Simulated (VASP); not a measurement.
Computed with PBE GGA, VASP's PBE PAW potentials (set 64) (plane waves; VASP).

VASP input:

INCAR:
```
SYSTEM = V3Si
PREC = Accurate; ENCUT = 400; LREAL = .False.
LASPH = .True.
EDIFF = 1E-6; NELM = 100; ALGO = Normal
LMAXMIX = 4
ISMEAR = 1; SIGMA = 0.1
GGA = PE
IBRION = 2; NSW = 60; ISIF = 3
EDIFFG = -0.02
LWAVE = .False.; LCHARG = .False.
```

KPOINTS:
```
Automatic
0
G
  6 6 6
```

### POSCAR
```
V3Si
1.0
  4.6955995242   0.0000000000   0.0000000000
  0.0000000000   4.6955995242   0.0000000000
  0.0000000000   0.0000000000   4.6955995242
V Si
6 2
Cartesian
  1.1738998811   0.0000000000   2.3477997621
  2.3477997621   1.1738998811   0.0000000000
  2.3477997621   3.5216996432   0.0000000000
  3.5216996432   0.0000000000   2.3477997621
  0.0000000000   2.3477997621   3.5216996432
  0.0000000000   2.3477997621   1.1738998811
  2.3477997621   2.3477997621   2.3477997621
  0.0000000000   4.6955995242   0.0000000000
```

POTCAR, in this order: V_sv Si (PBE.64 set). Program: vasp_std.

The run wrote:

File OUTCAR:
```
 ion  position               nearest neighbor table
   1  0.250  0.000  0.500-   4 2.35   4 2.35   8 2.62   8 2.62   7 2.62   7 2.62   2 2.88   2 2.88
                             3 2.88   5 2.88   5 2.88   6 2.88   6 2.88   3 2.88
   2  0.500  0.250  0.000-   3 2.35   3 2.35   8 2.62   7 2.62   7 2.62   8 2.62   4 2.88   1 2.88
                             4 2.88   5 2.88   6 2.88   5 2.88   6 2.88   1 2.88
   3  0.500  0.750  0.000-   2 2.35   2 2.35   8 2.62   7 2.62   7 2.62   8 2.62   4 2.88   1 2.88
                             4 2.88   5 2.88   6 2.88   5 2.88   6 2.88   1 2.88
   4  0.750  0.000  0.500-   1 2.35   1 2.35   8 2.62   8 2.62   7 2.62   7 2.62   3 2.88   2 2.88
                             3 2.88   5 2.88   5 2.88   6 2.88   6 2.88   2 2.88
   5  0.000  0.500  0.750-   6 2.35   6 2.35   8 2.62   7 2.62   8 2.62   7 2.62   3 2.88   4 2.88
                             1 2.88   4 2.88   1 2.88   2 2.88   3 2.88   2 2.88
   6  0.000  0.500  0.250-   5 2.35   5 2.35   8 2.62   7 2.62   8 2.62   7 2.62   3 2.88   4 2.88
                             1 2.88   4 2.88   1 2.88   2 2.88   3 2.88   2 2.88
   7  0.500  0.500  0.500-   1 2.62   2 2.62   3 2.62   4 2.62   5 2.62   6 2.62   2 2.62   3 2.62
                             1 2.62   4 2.62   5 2.62   6 2.62
   8  0.000  0.000  0.000-   1 2.62   2 2.62   3 2.62   4 2.62   5 2.62   6 2.62   1 2.62   4 2.62
                             5 2.62   6 2.62   2 2.62   3 2.62
  LATTYP: Found a simple cubic cell.
 ALAT       =     4.6955995242
 Subroutine PRICEL returns:
 Original cell was already a primitive cell.
 Subroutine GETGRP returns: Found 48 space group operations
The static configuration has the point symmetry T_h .
 The point group associated with its full space group is O_h .
The dynamic configuration has the point symmetry T_h .
 Subroutine INISYM returns: Found 48 space group operations
 Subroutine IBZKPT returns following result:
 Found     20 irreducible k-points:

 Following reciprocal coordinates:
            Coordinates               Weight
  0.000000  0.000000  0.000000      1.000000
  0.166667  0.000000  0.000000      6.000000
  0.333333  0.000000  0.000000      6.000000
  0.500000  0.000000  0.000000      3.000000
  0.166667  0.166667  0.000000     12.000000
  0.333333  0.166667  0.000000     24.000000
  0.500000  0.166667  0.000000     12.000000
  0.333333  0.333333  0.000000     12.000000
  0.500000  0.333333  0.000000     12.000000
...
```

**OSZICAR**
```
       N       E                     dE             d eps       ncg     rms          rms(c)
DAV:   1     0.118344073295E+04    0.11834E+04   -0.44582E+04  2088   0.158E+03
DAV:   2    -0.232963074608E+01   -0.11858E+04   -0.11674E+04  2072   0.588E+02
DAV:   3    -0.760592648070E+02   -0.73730E+02   -0.71837E+02  2632   0.152E+02
DAV:   4    -0.782016557566E+02   -0.21424E+01   -0.21201E+01  2480   0.247E+01
DAV:   5    -0.782483158247E+02   -0.46660E-01   -0.46459E-01  2520   0.364E+00    0.502E+01
DAV:   6    -0.689610045389E+02    0.92873E+01   -0.77331E+01  2333   0.513E+01    0.630E+00
DAV:   7    -0.685921842393E+02    0.36882E+00   -0.36679E+00  2390   0.115E+01    0.604E+00
DAV:   8    -0.685098288716E+02    0.82355E-01   -0.38779E-01  2372   0.238E+00    0.739E-01
DAV:   9    -0.685058588297E+02    0.39700E-02   -0.19926E-02  2600   0.622E-01    0.511E-01
DAV:  10    -0.685050309162E+02    0.82791E-03   -0.37201E-03  2580   0.361E-01    0.135E-01
DAV:  11    -0.685050607249E+02   -0.29809E-04   -0.14414E-04  2440   0.834E-02    0.507E-02
DAV:  12    -0.685050475388E+02    0.13186E-04   -0.46751E-05  2445   0.324E-02    0.199E-02
DAV:  13    -0.685050478743E+02   -0.33550E-06   -0.13836E-05  1888   0.132E-02    0.414E-03
DAV:  14    -0.685050472212E+02    0.65312E-06   -0.30447E-07  1356   0.333E-03
   1 F= -.68505047E+02 E0= -.68502108E+02  d E =-.685050E+02
       N       E                     dE             d eps       ncg     rms          rms(c)
DAV:   1    -0.685379260005E+02   -0.32878E-01   -0.73485E-01  2127   0.720E+00    0.202E+00
DAV:   2    -0.685067818616E+02    0.31144E-01   -0.26476E-01  2177   0.321E+00    0.495E-01
DAV:   3    -0.685051773782E+02    0.16045E-02   -0.85297E-03  2257   0.531E-01    0.202E-01
DAV:   4    -0.685048875156E+02    0.28986E-03   -0.33354E-03  2326   0.172E-01    0.551E-02
DAV:   5    -0.685048201868E+02    0.67329E-04   -0.33154E-04  2452   0.754E-02    0.428E-02
DAV:   6    -0.685048190197E+02    0.11671E-05   -0.24752E-05  2418   0.300E-02    0.106E-02
DAV:   7    -0.685048161369E+02    0.28829E-05   -0.22496E-05  1866   0.140E-02    0.323E-03
DAV:   8    -0.685048152678E+02    0.86902E-06   -0.10341E-06  1353   0.526E-03
   2 F= -.68504815E+02 E0= -.68501885E+02  d E =0.231953E-03
       N       E                     dE             d eps       ncg     rms          rms(c)
DAV:   1    -0.685167226098E+02   -0.11906E-01   -0.25387E-01  2133   0.424E+00    0.118E+00
DAV:   2    -0.685060018031E+02    0.10721E-01   -0.92781E-02  2162   0.189E+00    0.288E-01
DAV:   3    -0.685054299786E+02    0.57182E-03   -0.30526E-03  2172   0.315E-01    0.116E-01
DAV:   4    -0.685053280312E+02    0.10195E-03   -0.11552E-03  2262   0.101E-01    0.328E-02
DAV:   5    -0.685053028167E+02    0.25214E-04   -0.11674E-04  2381   0.458E-02    0.247E-02
DAV:   6    -0.685053009619E+02    0.18549E-05   -0.86277E-06  1907   0.179E-02    0.608E-03
DAV:   7    -0.685053002341E+02    0.72775E-06   -0.71929E-06  1834   0.920E-03
   3 F= -.68505300E+02 E0= -.68502365E+02  d E =-.253013E-03
```

OUTCAR:
```
------------------------ aborting loop because EDIFF is reached ----------------------------------------
  FORCE on cell =-STRESS in cart. coord.  units (eV):
  Direction    XX          YY          ZZ          XY          YZ          ZX
  --------------------------------------------------------------------------------------
  Total       -0.0095285     -0.0095285     -0.0095285     -0.0000000      0.0000000     -0.0000000
  in kB       -0.1477471     -0.1477471     -0.1477471     -0.0000000      0.0000000     -0.0000000
  external PRESSURE =      -0.1477471 kB  Pullay stress =       0.0000000 kB
  volume of cell :      103.33
      direct lattice vectors                 reciprocal lattice vectors
     4.692511682 -0.000000000  0.000000000     0.213105490 -0.000000000 -0.000000000
     0.000000000  4.692511682  0.000000000     0.000000000  0.213105490 -0.000000000
     0.000000000  0.000000000  4.692511682    -0.000000000  0.000000000  0.213105490
  FREE ENERGIE OF THE ION-ELECTRON SYSTEM (eV)
  ---------------------------------------------------
  free  energy   TOTEN  =       -68.5053002341 eV

  energy  without entropy=      -68.4964931077  energy(sigma->0) =      -68.50236453

 reached required accuracy - stopping structural energy minimisation
```
(Selected blocks of OUTCAR.)

CONTCAR:
```
V3Si
   1.00000000000000
     4.6925116824309310   -0.0000000000000000    0.0000000000000000
     0.0000000000000000    4.6925116824309310    0.0000000000000000
     0.0000000000000000    0.0000000000000000    4.6925116824309310
  V               Si
     6     2
Direct
     0.2500000000000000    0.0000000000000000    0.5000000000000000
     0.5000000000000000    0.2500000000000000    0.0000000000000000
     0.5000000000000000    0.7500000000000000    0.0000000000000000
     0.7500000000000000    0.0000000000000000    0.5000000000000000
     0.0000000000000000    0.5000000000000000    0.7500000000000000
     0.0000000000000000    0.5000000000000000    0.2500000000000000
     0.5000000000000000    0.5000000000000000    0.5000000000000000
     0.0000000000000000    0.0000000000000000    0.0000000000000000
```

The compound is V3Si in the A15 structure. This run relaxes it. Symmetry was kept, so distortions that lower it aren't found. The start is the result of an earlier pass. The run is not spin-polarised, so no magnetic state was tried.
